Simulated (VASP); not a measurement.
Method: PBEsol GGA, VASP's PBE PAW potentials (set 64) (plane waves; VASP).

The input files of a VASP run:

KPOINTS:
```
Automatic mesh
0
Gamma
9 9 7
0 0 0
```

**POSCAR**
```
PtTe2
1
    1.9364975194    -3.3541074382     0.0000000000
    1.9364975194     3.3541074382    -0.0000000000
    0.0000000000     0.0000000000     4.4777534871
Te Pt
2 1
Direct
  0.3333330000   0.6666670000   0.2868611383
  0.6666670000   0.3333330000   0.7131388617
  0.0000000000   0.0000000000   0.0000000000
```

INCAR:
```
SYSTEM = PtTe2
PREC = Accurate; ENCUT = 500; LREAL = .False.
LASPH = .True.
EDIFF = 1E-6; NELM = 100; ALGO = Normal
LMAXMIX = 6
ISMEAR = 1; SIGMA = 0.1
GGA = PS
IBRION = 2; NSW = 40; ISIF = 3
EDIFFG = -0.02; PSTRESS = 300
LWAVE = .False.; LCHARG = .False.
```

POTCAR, in this order: Te Pt (PBE.64 set). Program: vasp_std.

Output of the run:

OSZICAR:
```
       N       E                     dE             d eps       ncg     rms          rms(c)
DAV:   1     0.111544088621E+03    0.11154E+03   -0.96055E+03  2094   0.124E+03
DAV:   2    -0.104734022086E+02   -0.12202E+03   -0.11907E+03  2610   0.230E+02
DAV:   3    -0.146271872624E+02   -0.41538E+01   -0.41188E+01  2623   0.444E+01
DAV:   4    -0.146699636834E+02   -0.42776E-01   -0.42770E-01  2427   0.497E+00
DAV:   5    -0.146707223090E+02   -0.75863E-03   -0.75862E-03  2665   0.643E-01    0.193E+01
DAV:   6    -0.143262968193E+02    0.34443E+00   -0.21238E+00  2273   0.135E+01    0.122E+01
DAV:   7    -0.142511813235E+02    0.75115E-01   -0.50824E-01  2161   0.720E+00    0.409E+00
DAV:   8    -0.142164983750E+02    0.34683E-01   -0.78947E-02  2231   0.284E+00    0.859E-01
DAV:   9    -0.142158628617E+02    0.63551E-03   -0.90250E-03  2497   0.771E-01    0.218E-01
DAV:  10    -0.142158115462E+02    0.51316E-04   -0.70238E-04  2392   0.237E-01    0.132E-01
DAV:  11    -0.142158100116E+02    0.15346E-05   -0.54892E-05  2532   0.705E-02    0.389E-02
DAV:  12    -0.142158039600E+02    0.60516E-05   -0.17308E-05  2315   0.411E-02    0.217E-02
DAV:  13    -0.142158029647E+02    0.99530E-06   -0.48747E-06  2252   0.178E-02
   1 F= -.33241257E+01 E0= -.33240845E+01  d E =-.332413E+01
```

### OUTCAR
```
------------------------ aborting loop because EDIFF is reached ----------------------------------------
  FORCE on cell =-STRESS in cart. coord.  units (eV):
  Direction    XX          YY          ZZ          XY          YZ          ZX
  --------------------------------------------------------------------------------------
  Total       10.8913081     10.8912778     10.8812504      0.0000000      0.0000000      0.0000000
  in kB      299.9898310    299.9889985    299.7128023      0.0000000      0.0000000      0.0000000
  external PRESSURE =      -0.1027894 kB  Pullay stress =     300.0000000 kB
  volume of cell :       58.17
      direct lattice vectors                 reciprocal lattice vectors
     1.936497519 -3.354107438  0.000000000     0.258198110 -0.149070955  0.000000000
     1.936497519  3.354107438  0.000000000     0.258198110  0.149070955  0.000000000
     0.000000000  0.000000000  4.477753487     0.000000000  0.000000000  0.223326274
  FREE ENERGIE OF THE ION-ELECTRON SYSTEM (eV)
  ---------------------------------------------------
  free  energy   TOTEN  =       -14.2158029647 eV

  energy  without entropy=      -14.2156793857  energy(sigma->0) =      -14.21576177
  enthalpy is  TOTEN    =        -3.3241257155 eV   P V=       10.8916772492

 reached required accuracy - stopping structural energy minimisation
```
(Selected blocks of OUTCAR.)

The compound is PtTe2 in the 1T layered structure. It was relaxed first under an external pressure of 30 GPa.
